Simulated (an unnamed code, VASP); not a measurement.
# Be (0001) in two plane-wave programs

Aim: how closely do two programs agree when they are given the same cell, functional and k mesh? The cell is taken from a series of runs on this material, whose earlier steps may have relaxed, scaled, displaced or heated it; both programs get it as it stands.

Calculated with the unnamed code; plane waves, with VASP 6.6.1 beside it; HSE06.

### Step 1. The starting structure

The cell holds 5 atoms: 5 Be. Cell: a = 2.290 Å, b = 2.290 Å, c = 20.177 Å, α = 90.0°, β = 90.0°, γ = 120.0°. Vacuum lies along c.

As a file:

```xyz
5
Lattice="2.2900 0.0000 0.0000 -1.1450 1.9832 0.0000 0.0000 0.0000 20.1769" Properties=species:S:1:pos:R:3
Be    0.0000    0.0000    6.5000
Be    1.1450    0.6611    8.2942
Be    0.0000    0.0000   10.0884
Be    1.1450    0.6611   11.8826
Be    0.0000    0.0000   13.6769
```

### Step 2. VASP: single point, HSE06

With cell and atoms fixed, the geometry can't cause a difference; cores, projectors, grids and the points listed under the comparison can.

Lines of VASP's logs that name or quote its potential files are left out.

The run reads the wave functions of an earlier VASP run, which isn't shown here.

INCAR reads:

```
SYSTEM = Be
PREC = Accurate
ENCUT = 400
EDIFF = 1E-06
NELM = 100
ISMEAR = -1
SIGMA = 0.1
LREAL = .FALSE.
ALGO = Normal
LHFCALC = .TRUE.
AEXX = 0.25
GGA = PE
HFSCREEN = 0.208
LASPH = .TRUE.
NBANDS = 11
PRECFOCK = Fast
LORBIT = 11
LWAVE = .FALSE.
LCHARG = .FALSE.
KPAR = 8
ISIF = 2
LDIPOL = .TRUE.
IDIPOL = 3
DIPOL = 0.5 0.5 0.5
LVHAR = .TRUE.
```

POSCAR reads:

```
Be
1.0
    2.2900000000      0.0000000000      0.0000000000
   -1.1450000000      1.9831981747      0.0000000000
    0.0000000000      0.0000000000     20.1768600000
Be
5
Direct
    0.0000000000      0.0000000000      0.3221512168
    0.6666666667      0.3333333333      0.4110756084
    0.0000000000      0.0000000000      0.5000000000
    0.6666666667      0.3333333333      0.5889243916
    0.0000000000      0.0000000000      0.6778487832
```

KPOINTS reads:

```
Automatic mesh
0
Gamma
12 12 1
0 0 0
```

Potentials, in the order of the species: Be (PBE family, release 64).

Run with:

```
mpirun -np 8 vasp_std
```

Numbers of over 12 decimals in the logs are rounded to 6 here.

What it wrote:

```text
[banner, memory and clock lines left out]
running    8 mpi-ranks, on    1 nodes
 distrk:  each k-point on    1 cores,    8 groups
 distr:  one band on    1 cores,    1 groups

 POSCAR found type information on POSCAR Be
 POSCAR found :  1 types and       5 ions
|                                                                             |
|           W    W    AA    RRRRR   N    N  II  N    N   GGGG   !!!           |
|           W    W   A  A   R    R  NN   N  II  NN   N  G    G  !!!           |
|           W    W  A    A  R    R  N N  N  II  N N  N  G       !!!           |
|           W WW W  AAAAAA  RRRRR   N  N N  II  N  N N  G  GGG   !            |
|           WW  WW  A    A  R   R   N   NN  II  N   NN  G    G                |
|           W    W  A    A  R    R  N    N  II  N    N   GGGG   !!!           |
|                                                                             |
|     For optimal performance we recommend to set                             |
|       NCORE = 2 up to number-of-cores-per-socket                            |
|     NCORE specifies how many cores store one orbital (NPAR=cpu/NCORE).      |
|     This setting can greatly improve the performance of VASP for DFT.       |
|     The default, NCORE=1 might be grossly inefficient on modern             |
|     multi-core architectures or massively parallel machines. Do your        |
|     Unfortunately you need to use the default for GW and RPA                |
|     calculations (for HF NCORE is supported but not extensively tested      |
|     yet).                                                                   |
|                                                                             |

 LDA part: xc-table for (Slater+PW92), standard interpolation
 found WAVECAR, reading the header
 POSCAR, INCAR and KPOINTS ok, starting setup
 FFT: planning ... GRIDC
 FFT: planning ... GRID_SOFT
 FFT: planning ... GRID
 reading WAVECAR
 the WAVECAR file was read successfully
 initial charge from wavefunction
 entering main loop
       N       E                     dE             d eps       ncg     rms          rms(c)
DAV:   1    -0.178752211634E+02   -0.17875E+02   -0.19582E-01   499   0.538E+00    0.169E-01
DAV:   2    -0.178759229780E+02   -0.70181E-03   -0.22648E-03   501   0.300E-01    0.113E-01
DAV:   3    -0.178756877008E+02    0.23528E-03   -0.86198E-05   549   0.666E-02    0.692E-02
DAV:   4    -0.178755904621E+02    0.97239E-04   -0.21409E-05   511   0.355E-02    0.417E-02
DAV:   5    -0.178755540064E+02    0.36456E-04   -0.83453E-06   521   0.216E-02    0.251E-02
DAV:   6    -0.178755417102E+02    0.12296E-04   -0.30663E-06   519   0.124E-02    0.151E-02
DAV:   7    -0.178755374279E+02    0.42823E-05   -0.12928E-06   429   0.778E-03    0.921E-03
DAV:   8    -0.178755363858E+02    0.10420E-05   -0.60029E-07   327   0.467E-03    0.570E-03
DAV:   9    -0.178755367165E+02   -0.33069E-06   -0.28404E-07   333   0.293E-03
   1 F= -.17875537E+02 E0= -.17851392E+02  d E =-.482887E-01
```

Parts of OUTCAR (step 2):

```text
ion  position               nearest neighbor table
   1  0.000  0.000  0.322-   2 2.23   2 2.23   2 2.23
   2  0.667  0.333  0.411-   1 2.23   3 2.23   1 2.23   3 2.23   1 2.23   3 2.23
   3  0.000  0.000  0.500-   2 2.23   4 2.23   2 2.23   4 2.23   2 2.23   4 2.23
   4  0.667  0.333  0.589-   5 2.23   3 2.23   5 2.23   3 2.23   5 2.23   3 2.23
   5  0.000  0.000  0.678-   4 2.23   4 2.23   4 2.23

  LATTYP: Found a hexagonal cell.
 ALAT       =     2.2900000000
 C/A-ratio  =     8.8108558952

 Subroutine GETGRP returns: Found 12 space group operations
 (whereof 12 operations were pure point group operations)

The static configuration has the point symmetry D_3h.

 Found     19 irreducible k-points:

   k-points           NKPTS =     19   k-points in BZ     NKDIM =    144   number of bands    NBANDS=     11

   dimension x,y,z NGX =    16 NGY =   16 NGZ =  140
   dimension x,y,z NGXF=    32 NGYF=   32 NGZF=  280

   ENCUT  =  400.0 eV  29.40 Ry    5.42 a.u.   3.73  3.73 32.90*2*pi/ulx,y,z

   NELECT =      10.0000    total number of electrons

 k-points in reciprocal lattice and weights: Automatic mesh
   0.00000000  0.00000000  0.00000000       0.007
   0.08333333 -0.00000000  0.00000000       0.042
   0.16666667  0.00000000  0.00000000       0.042
   0.25000000  0.00000000  0.00000000       0.042
   0.33333333  0.00000000  0.00000000       0.042
   0.41666667 -0.00000000  0.00000000       0.042
   0.50000000  0.00000000  0.00000000       0.021
   0.08333333  0.08333333  0.00000000       0.042
   0.16666667  0.08333333  0.00000000       0.083
[...]
0.33333333  0.25000000  0.00000000       0.083
   0.33333333  0.33333333  0.00000000       0.014

  exchange ACFDT corr.  =         0.00000000  see jH, gK, PRB 81, 115126

 dipolmoment           0.000000      0.000000      0.000000 electrons x Angstroem

 average (electrostatic) potential at core
       1 -37.2415       2 -37.3549       3 -37.4856       4 -37.3549       5 -37.2415

 E-fermi :  -0.3578

 k-point     1 :       0.0000    0.0000    0.0000
  band No.  band energies     occupation
    ...
      2     -10.9309      2.00000
      3      -9.2636      2.00000
      4      -7.0222      2.00000
      5      -3.6979      2.00000
      6      -2.7829      2.00000
      7       3.4877      0.00000
      8       4.8032      0.00000
      9       5.2051      0.00000
     10       6.9658      0.00000
     11       7.4751      0.00000

 k-point     2 :       0.0833   -0.0000    0.0000
  band No.  band energies     occupation
    ...
      2     -10.7053      2.00000
      3      -9.0335      2.00000
      4      -6.7809      2.00000
      5      -3.4470      2.00000
      6      -2.4864      2.00000
      7       3.6360      0.00000
      8       5.0411      0.00000
      9       5.4461      0.00000
     10       7.2073      0.00000
     11       7.6755      0.00000

 k-point     3 :       0.1667    0.0000    0.0000
  band No.  band energies     occupation
    ...
      2     -10.0286      2.00000
      3      -8.3455      2.00000
      4      -6.0642      2.00000
      5      -2.7137      2.00000
      6      -1.6020      1.99999
      7       4.0374      0.00000
      8       5.7337      0.00000
      9       6.1729      0.00000
     10       7.9220      0.00000
     11       8.2311      0.00000

  Total       -2.4374118     -2.4374118      0.0837203      0.0000000     -0.0000000      0.0000000
  in kB      -42.6171410    -42.6171410      1.4638158      0.0000000     -0.0000000      0.0000000
  external PRESSURE =     -27.9234888 kB  Pullay stress =       0.0000000 kB

  energy-cutoff  :      400.00
  volume of cell :       91.63
      direct lattice vectors                 reciprocal lattice vectors
     2.290000000  0.000000000  0.000000000     0.436681223  0.252118021  0.000000000
    -1.145000000  1.983198175  0.000000000     0.000000000  0.504236043  0.000000000
     0.000000000  0.000000000 20.176860000     0.000000000  0.000000000  0.049561726

 POSITION                                       TOTAL-FORCE (eV/Angst)
 -----------------------------------------------------------------------------------
      0.00000      0.00000      6.50000         0.000000      0.000000     -0.079070
      1.14500      0.66107      8.29422        -0.000000     -0.000000      0.124771
      0.00000      0.00000     10.08843         0.000000      0.000000      0.000000
      1.14500      0.66107     11.88264        -0.000000     -0.000000     -0.124771
      0.00000      0.00000     13.67686         0.000000      0.000000      0.079070
 -----------------------------------------------------------------------------------
    total drift:                               -0.000000      0.000000      0.000000

  FREE ENERGIE OF THE ION-ELECTRON SYSTEM (eV)
  ---------------------------------------------------
  free  energy   TOTEN  =       -17.8755367165 eV

  energy  without entropy=      -17.8272480447  energy(sigma->0) =      -17.85139238

 vacuum level on the upper side and lower side of the slab         5.164         5.164

 total charge
# of ion       s       p       d       tot
------------------------------------------
    1        0.402   0.634   0.000   1.036
    2        0.416   0.733   0.000   1.149
    3        0.413   0.738   0.000   1.151
    4        0.416   0.733   0.000   1.149
    5        0.402   0.634   0.000   1.036
--------------------------------------------------
tot          2.048   3.473   0.000   5.521

[... 3 further parts left out ...]
```

(Continued in part 2 of 2.)

[Lines on the potential files, build, host, timing and source positions are cut from VASP's logs without a mark.]

[Logs are printed without paths, hosts, clocks, repeated set-up lines and the standing remarks that a program may print on its own settings, such as how far it seeks lower states.]

[Hosts, paths, dates, database ids (printed as entryN), source tags and the programs' standing remarks are cut or masked in the printed files.]

[VASP runs that did not converge can be left out without a line of their own.]
